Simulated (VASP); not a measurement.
# CdF2 in VASP: how settings move the PBE single point

Aim: see what changed inputs do to the PBE single point of CdF2 built on the fluorite prototype, under -5.0 % biaxial strain in the (111) plane, free along [111].

Code: VASP 6.6.1. PAW datasets, plane waves. Computed at 0 K without zero-point motion; spin polarisation is off.

### 1 The structure to begin with

The cell comes from an earlier relaxation with r2SCAN in another program, then strained, with the atoms relaxed again.

The symmetry is R-3m (No. 166, trigonal); conventional cell a = 3.620 Å, c = 10.104 Å, 12.74 Å³ an atom. Cd has 8 F at 2.27–2.49 Å; F has 4 Cd at 2.27–2.49 Å.

Structure file:

```
CELL_PARAMETERS angstrom
0.23827 2.79774 2.79774
2.79774 0.23827 2.79774
2.79774 2.79774 0.23827
ATOMIC_POSITIONS crystal
Cd 0.00000 0.00000 0.00000
F 0.24637 0.24637 0.24637
F 0.75363 0.75363 0.75363
```

### 2 The reference run

Contents of INCAR:

```
ENCUT = 520.000000
SIGMA = 0.020000
EDIFF = 1.00e-07
GGA = PE
PREC = Accurate
IBRION = -1
ISIF = 2
ISMEAR = -1
NBANDS = 20
NELM = 120
NSW = 0
LASPH = .TRUE.
LCHARG = .FALSE.
LWAVE = .FALSE.
LREAL = .FALSE.
```

Contents of KPOINTS:

```
KPOINTS created by Atomic Simulation Environment
0
Gamma
8 8 8
0 0 0
```

Contents of POSCAR:

```
Cd F
 1.0000000000000000
     0.2382738233000000    2.7977426203000002    2.7977426203000002
     2.7977426203000002    0.2382738233000000    2.7977426203000002
     2.7977426203000002    2.7977426203000002    0.2382738233000000
 Cd  F
   1   2
Cartesian
  0.0000000000000000 -0.0000000000000000  0.0000000000000000
  1.4372823020626426  1.4372823020626428  1.4372823020626428
  4.3964767618373575  4.3964767618373575  4.3964767618373566
```

A file KPOINTS_OPT adds named points for the levels; it doesn't enter the self-consistent loop.

Potentials: the recommended PBE PAW datasets, 26 valence electrons.

On the command line:

```sh
$ mpirun -np 1 vasp_std
```

The closing lines of the self-consistent loop in OSZICAR:

```text
DAV:  13    -0.107492794544E+02   -0.19702E-05   -0.67345E-06  2864   0.223E-02    0.433E-03
DAV:  14    -0.107492793056E+02    0.14879E-06   -0.77197E-07  2784   0.118E-02    0.531E-04
DAV:  15    -0.107492793208E+02   -0.15283E-07   -0.53613E-08  2304   0.269E-03
   1 F= -.10749279E+02 E0= -.10749279E+02  d E =-.355315E-11
```

It took 54 s on 1 MPI rank of Intel Xeon Platinum 8488C, shared host; peak memory 0.22 GiB.

It gives: energy (σ→0) -10.7493 eV, pressure 10.38 GPa, gap on the mesh 3.16 eV.

### 3 Try 1

Changes to INCAR since step 2:

```diff
@@ -9,3 +9,2 @@
 NBANDS = 20
-NELM = 120
 NSW = 0
@@ -15 +14,3 @@
 LREAL = .FALSE.
+IVDW = 10
+NELM = 73
```

KPOINTS is that of step 2.

POSCAR is that of step 2.

On the command line:

```sh
$ mpirun -np 1 vasp_std
```

Standard output, without the iteration lines:

```text
POSCAR found type information on POSCAR CdF
 POSCAR found :  2 types and       3 ions
 LDA part: xc-table for (Slater+PW92), standard interpolation
 POSCAR, INCAR and KPOINTS ok, starting setup
 FFT: planning ... GRIDC
 FFT: planning ... GRID_SOFT
 FFT: planning ... GRID
 WAVECAR not read
 entering main loop
```

OSZICAR:

```text
N       E                     dE             d eps       ncg     rms          rms(c)
DAV:   1     0.197057317905E+03    0.19706E+03   -0.15691E+04  2696   0.133E+03
DAV:   2    -0.418264781185E+01   -0.20124E+03   -0.19286E+03  2820   0.346E+02
DAV:   3    -0.123938059157E+02   -0.82112E+01   -0.81868E+01  2996   0.765E+01
DAV:   4    -0.124285336586E+02   -0.34728E-01   -0.34726E-01  2768   0.511E+00
DAV:   5    -0.124286558612E+02   -0.12220E-03   -0.12220E-03  2976   0.273E-01    0.109E+01
DAV:   6    -0.107138063345E+02    0.17148E+01   -0.38509E+00  3364   0.374E+01    0.798E+00
DAV:   7    -0.107631830618E+02   -0.49377E-01   -0.91910E-01  2688   0.875E+00    0.458E+00
DAV:   8    -0.107578483993E+02    0.53347E-02   -0.13826E-01  2716   0.362E+00    0.721E-01
DAV:   9    -0.107485930687E+02    0.92553E-02   -0.35697E-02  3156   0.250E+00    0.899E-02
DAV:  10    -0.107491628661E+02   -0.56980E-03   -0.30216E-03  2688   0.598E-01    0.123E-01
DAV:  11    -0.107492570932E+02   -0.94227E-04   -0.11048E-04  2880   0.996E-02    0.346E-02
DAV:  12    -0.107492774842E+02   -0.20391E-04   -0.22972E-05  2688   0.470E-02    0.201E-02
DAV:  13    -0.107492794544E+02   -0.19702E-05   -0.67345E-06  2864   0.223E-02    0.433E-03
DAV:  14    -0.107492793056E+02    0.14879E-06   -0.77197E-07  2784   0.118E-02    0.531E-04
DAV:  15    -0.107492793208E+02   -0.15283E-07   -0.53613E-08  2304   0.269E-03
   1 F= -.11493122E+02 E0= -.11493122E+02  d E =-.355315E-11
```

From OUTCAR:

```text
k-points           NKPTS =     65   k-points in BZ     NKDIM =     65   number of bands    NBANDS=     20

   NELECT =      26.0000    total number of electrons

   dimension x,y,z NGX =    30 NGY =   30 NGZ =   30
   dimension x,y,z NGXF=    60 NGYF=   60 NGZF=   60

  energy-cutoff  :      520.00
  volume of cell :       38.22
      direct lattice vectors                 reciprocal lattice vectors
     0.238273823  2.797742620  2.797742620    -0.203332028  0.187374044  0.187374044
     2.797742620  0.238273823  2.797742620     0.187374044 -0.203332028  0.187374044
     2.797742620  2.797742620  0.238273823     0.187374044  0.187374044 -0.203332028

 k-points in reciprocal lattice and weights: KPOINTS created by Atomic Simulation Env
   0.00000000  0.00000000  0.00000000       0.002
   0.12500000  0.00000000  0.00000000       0.012
   0.25000000  0.00000000  0.00000000       0.012
   0.37500000  0.00000000  0.00000000       0.012
   0.50000000  0.00000000  0.00000000       0.006
   0.12500000  0.12500000  0.00000000       0.012
   0.25000000  0.12500000  0.00000000       0.023
   0.37500000  0.12500000  0.00000000       0.023
[... 57 more k-points ...]

 E-fermi :  -0.6631

 k-point     1 :       0.0000    0.0000    0.0000
  band No.  band energies     occupation
      1     -22.0941      2.00000
      2     -20.9511      2.00000
      3      -6.8679      2.00000
      4      -6.8679      2.00000
      5      -6.7995      2.00000
      6      -5.5233      2.00000
      7      -5.5233      2.00000
      8      -2.2949      2.00000
      9      -2.2949      2.00000
     10      -2.0139      2.00000
     11      -1.9677      2.00000
     12      -1.4487      2.00000
     13      -1.4487      2.00000
     14       2.0481      0.00000
     15      10.2759      0.00000
     16      12.5859      0.00000
     17      12.5859      0.00000
     18      16.6369      0.00000
     19      19.0622      0.00000
     20      19.0622      0.00000

 k-point     2 :       0.1250    0.0000    0.0000
  band No.  band energies     occupation
      1     -22.0395      2.00000
      2     -20.9976      2.00000
      3      -6.7986      2.00000
      4      -6.7514      2.00000
      5      -6.6652      2.00000
      6      -5.5580      2.00000
      7      -5.5484      2.00000
      8      -2.7194      2.00000
      9      -2.3476      2.00000
     10      -2.2095      2.00000
     11      -2.0011      2.00000
     12      -1.5114      2.00000
     13      -1.4904      2.00000
     14       2.6639      0.00000
     15      10.4976      0.00000
     16      11.7371      0.00000
     17      12.7914      0.00000
     18      17.5728      0.00000
     19      18.2998      0.00000
     20      18.7653      0.00000

[... the tables of k-points 3 to 65 left out ...]

  Total       1.48229     1.48229     1.48229    -0.46569    -0.46569    -0.46569
  in kB      62.14356    62.14356    62.14356   -19.52369   -19.52369   -19.52369
  external pressure =       62.14 kB  Pullay stress =        0.00 kB

 POSITION                                       TOTAL-FORCE (eV/Angst)
 -----------------------------------------------------------------------------------
      0.00000      0.00000      0.00000        -0.000000      0.000000     -0.000000
      1.43728      1.43728      1.43728        -0.040975     -0.040975     -0.040975
      4.39648      4.39648      4.39648         0.040975      0.040975      0.040975
 -----------------------------------------------------------------------------------
    total drift:                                0.000000      0.000000      0.000000

  FREE ENERGIE OF THE ION-ELECTRON SYSTEM (eV)
  ---------------------------------------------------
  free  energy   TOTEN  =       -11.4931224390 eV

  energy  without entropy=      -11.4931224390  energy(sigma->0) =      -11.49312244
```

Run time: 45 s. Hardware: 1 MPI rank of Intel Xeon Platinum 8488C, shared host; peak memory 0.19 GiB.

Changed: IVDW = 10, NELM = 73. VASP runs to the end. Its total energy is on another scale than the reference's; the pressure goes from 10.4 to 6.2 GPa. The dispersion term adds attraction between the atoms and leaves the bands as they are.

### 4 Try 2

Contents of INCAR:

```
ENCUT = 520.000000
SIGMA = 0.020000
EDIFF = 1.00e-07
GGA = PE
PREC = Accurate
IBRION = -1
ISIF = 2
ISMEAR = -1
NBANDS = 20
NSW = 0
LCHARG = .FALSE.
LWAVE = .FALSE.
LREAL = .FALSE.
LASPH = .FALSE.
LDAU = .TRUE.
LDAUTYPE = 2
LDAUL = 2 -1
LDAUU = 4.0 0
LDAUJ = 0 0
LMAXMIX = 4
NELM = 83
```

KPOINTS is that of step 2.

POSCAR is that of step 2.

On the command line:

```sh
$ mpirun -np 1 vasp_std
```

Standard output, without the iteration lines:

```text
POSCAR found type information on POSCAR CdF
 POSCAR found :  2 types and       3 ions
 LDA part: xc-table for (Slater+PW92), standard interpolation
 POSCAR, INCAR and KPOINTS ok, starting setup
 FFT: planning ... GRIDC
 FFT: planning ... GRID_SOFT
 FFT: planning ... GRID
 WAVECAR not read
 entering main loop
```

OSZICAR:

```text
N       E                     dE             d eps       ncg     rms          rms(c)
DAV:   1     0.194063724649E+03    0.19406E+03   -0.15851E+04  2720   0.133E+03
DAV:   2    -0.376804765911E+01   -0.19783E+03   -0.19035E+03  2828   0.340E+02
DAV:   3    -0.118969243390E+02   -0.81289E+01   -0.81086E+01  2996   0.785E+01
DAV:   4    -0.119300436494E+02   -0.33119E-01   -0.33118E-01  2740   0.509E+00
DAV:   5    -0.119301554803E+02   -0.11183E-03   -0.11183E-03  2988   0.264E-01    0.117E+01
DAV:   6    -0.103167801561E+02    0.16134E+01   -0.45306E+00  2968   0.374E+01    0.102E+01
DAV:   7    -0.103967864025E+02   -0.80006E-01   -0.96573E-01  2668   0.839E+00    0.545E+00
DAV:   8    -0.104023765997E+02   -0.55902E-02   -0.13455E-01  2792   0.317E+00    0.127E+00
DAV:   9    -0.103960042284E+02    0.63724E-02   -0.29165E-02  2804   0.190E+00    0.180E-01
DAV:  10    -0.103965642273E+02   -0.56000E-03   -0.39638E-03  2720   0.733E-01    0.156E-01
DAV:  11    -0.103967597989E+02   -0.19557E-03   -0.81626E-04  2756   0.277E-01    0.109E-01
DAV:  12    -0.103966864219E+02    0.73377E-04   -0.35015E-04  2908   0.176E-01    0.231E-02
DAV:  13    -0.103966884453E+02   -0.20234E-05   -0.12127E-05  2744   0.310E-02    0.764E-03
DAV:  14    -0.103966889235E+02   -0.47816E-06   -0.12640E-06  2724   0.973E-03    0.247E-03
DAV:  15    -0.103966889243E+02   -0.79854E-09   -0.14351E-07  2460   0.318E-03
   1 F= -.10396689E+02 E0= -.10396689E+02  d E =-.520898E-11
```

From OUTCAR:

```text
k-points           NKPTS =     65   k-points in BZ     NKDIM =     65   number of bands    NBANDS=     20

   NELECT =      26.0000    total number of electrons

   dimension x,y,z NGX =    30 NGY =   30 NGZ =   30
   dimension x,y,z NGXF=    60 NGYF=   60 NGZF=   60

  energy-cutoff  :      520.00
  volume of cell :       38.22
      direct lattice vectors                 reciprocal lattice vectors
     0.238273823  2.797742620  2.797742620    -0.203332028  0.187374044  0.187374044
     2.797742620  0.238273823  2.797742620     0.187374044 -0.203332028  0.187374044
     2.797742620  2.797742620  0.238273823     0.187374044  0.187374044 -0.203332028

 k-points in reciprocal lattice and weights: KPOINTS created by Atomic Simulation Env
   0.00000000  0.00000000  0.00000000       0.002
   0.12500000  0.00000000  0.00000000       0.012
   0.25000000  0.00000000  0.00000000       0.012
   0.37500000  0.00000000  0.00000000       0.012
   0.50000000  0.00000000  0.00000000       0.006
   0.12500000  0.12500000  0.00000000       0.012
   0.25000000  0.12500000  0.00000000       0.023
   0.37500000  0.12500000  0.00000000       0.023
[... 57 more k-points ...]

 E-fermi :  -0.9373

 k-point     1 :       0.0000    0.0000    0.0000
  band No.  band energies     occupation
      1     -22.1305      2.00000
      2     -20.9924      2.00000
      3      -8.3870      2.00000
      4      -8.3870      2.00000
      5      -8.2672      2.00000
      6      -7.4064      2.00000
      7      -7.4064      2.00000
      8      -2.5628      2.00000
      9      -2.3307      2.00000
     10      -2.3307      2.00000
     11      -2.0160      2.00000
     12      -2.0160      2.00000
     13      -2.0065      2.00000
     14       2.0781      0.00000
     15      10.3234      0.00000
     16      12.6329      0.00000
     17      12.6329      0.00000
     18      16.6196      0.00000
     19      18.4016      0.00000
     20      18.4016      0.00000

 k-point     2 :       0.1250    0.0000    0.0000
  band No.  band energies     occupation
      1     -22.0762      2.00000
      2     -21.0435      2.00000
      3      -8.3301      2.00000
      4      -8.2661      2.00000
      5      -8.1760      2.00000
      6      -7.4268      2.00000
      7      -7.4175      2.00000
      8      -2.7960      2.00000
      9      -2.6266      2.00000
     10      -2.4209      2.00000
     11      -2.2630      2.00000
     12      -2.0218      2.00000
     13      -1.8981      2.00000
     14       2.6867      0.00000
     15      10.5359      0.00000
     16      11.7751      0.00000
     17      12.8377      0.00000
     18      17.5021      0.00000
     19      17.8047      0.00000
     20      18.1911      0.00000

[... the tables of k-points 3 to 65 left out ...]

  Total        1.7769380      1.7769380      1.7769380     -0.4251860     -0.4251860     -0.4251860
  in kB       74.4962994     74.4962994     74.4962994    -17.8254858    -17.8254858    -17.8254858
  external PRESSURE =      74.4962994 kB  Pullay stress =       0.0000000 kB

 POSITION                                       TOTAL-FORCE (eV/Angst)
 -----------------------------------------------------------------------------------
      0.00000      0.00000      0.00000        -0.000000     -0.000000      0.000000
      1.43728      1.43728      1.43728        -0.013193     -0.013193     -0.013193
      4.39648      4.39648      4.39648         0.013193      0.013193      0.013193
 -----------------------------------------------------------------------------------
    total drift:                                0.000000      0.000000      0.000000

  FREE ENERGIE OF THE ION-ELECTRON SYSTEM (eV)
  ---------------------------------------------------
  free  energy   TOTEN  =       -10.3966889243 eV

  energy  without entropy=      -10.3966889243  energy(sigma->0) =      -10.39668892
```

It took 42 s on 1 MPI rank of Intel Xeon Platinum 8488C, shared host; peak memory 0.2 GiB.

Changed: LASPH = .FALSE., LDAU = .TRUE., LDAUTYPE = 2, LDAUL = 2 -1, LDAUU = 4.0 0, LDAUJ = 0 0, LMAXMIX = 4, NELM = 83. The run ends normally. Its total energy is on another scale than the reference's; the pressure goes from 10.4 to 7.4 GPa, the gap on the mesh goes from 3.16 to 3.46 eV.

### 5 Try 3

Contents of INCAR:

```
SIGMA = 0.020000
EDIFF = 1.00e-07
GGA = PE
PREC = Accurate
IBRION = -1
ISIF = 2
ISMEAR = -1
NSW = 0
LASPH = .TRUE.
LCHARG = .FALSE.
LWAVE = .FALSE.
LREAL = .FALSE.
ENCUT = 500
ISYM = 3
NBANDS = 17
NELM = 99
```

KPOINTS is that of step 2.

POSCAR is that of step 2.

On the command line:

```sh
$ mpirun -np 1 vasp_std
```

Standard output, without the iteration lines:

```text
POSCAR found type information on POSCAR CdF
 POSCAR found :  2 types and       3 ions
 LDA part: xc-table for (Slater+PW92), standard interpolation
 POSCAR, INCAR and KPOINTS ok, starting setup
 FFT: planning ... GRIDC
 FFT: planning ... GRID_SOFT
 FFT: planning ... GRID
 WAVECAR not read
 entering main loop
|                     _     ____    _    _    _____     _                     |
|                    | |   | |_) | | |  | | | |  __    | |                    |
|                    |_|   |  _ <  | |  | | | | |_ |   |_|                    |
|                     _    | |_) | | |__| | | |__| |    _                     |
|                                                                             |
|                                                                             |
|     internal error in CHECK_FULL_KPOINTS: KPOINTS_FULL not properly         |
|     initialised                                                             |
|                                                                             |
|     If you are not a developer, you should not encounter this problem.      |
|     Please submit a bug report.                                             |
|                                                                             |
 -----------------------------------------------------------------------------

1
```

OSZICAR:

```text
N       E                     dE             d eps       ncg     rms          rms(c)
DAV:   1     0.196606477150E+03    0.19661E+03   -0.15734E+04  2282   0.151E+03
DAV:   2    -0.429122511879E+01   -0.20090E+03   -0.19552E+03  2448   0.379E+02
DAV:   3    -0.123878906103E+02   -0.80967E+01   -0.80778E+01  2414   0.860E+01
DAV:   4    -0.124273190474E+02   -0.39428E-01   -0.39421E-01  2590   0.593E+00
DAV:   5    -0.124274582361E+02   -0.13919E-03   -0.13919E-03  2408   0.306E-01
```

It took 12 s on 1 MPI rank of Intel Xeon Platinum 8488C, shared host; peak memory 0.16 GiB.

Changed: ENCUT = 500, ISYM = 3, NBANDS = 17, NELM = 99. VASP stops with an error.

### 6 All runs together

| run | changed | ending | energy change (meV/atom) | pressure (GPa) | gap on the mesh (eV; negative: overlap) | electronic steps | time | usable |
| --- | --- | --- | --- | --- | --- | --- | --- | --- |
| ref. | – | converged | 0 | 10.4 | 3.16 | 15 | 54 s | yes |
| 1 | IVDW = 10, NELM = 73 | converged | – | 6.2 | 3.16 | 15 | 45 s | yes |
| 2 | LASPH = .FALSE., LDAU = .TRUE., LDAUTYPE = 2, LDAUL = 2 -1, LDAUU = 4.0 0, LDAUJ = 0 0, LMAXMIX = 4, NELM = 83 | converged | – | 7.4 | 3.46 | 15 | 42 s | yes |
| 3 | ENCUT = 500, ISYM = 3, NBANDS = 17, NELM = 99 | crashed | – | – | – | 5 | 12 s | no |

Of 3 altered inputs, 1 gave no result, 2 gave usable results.
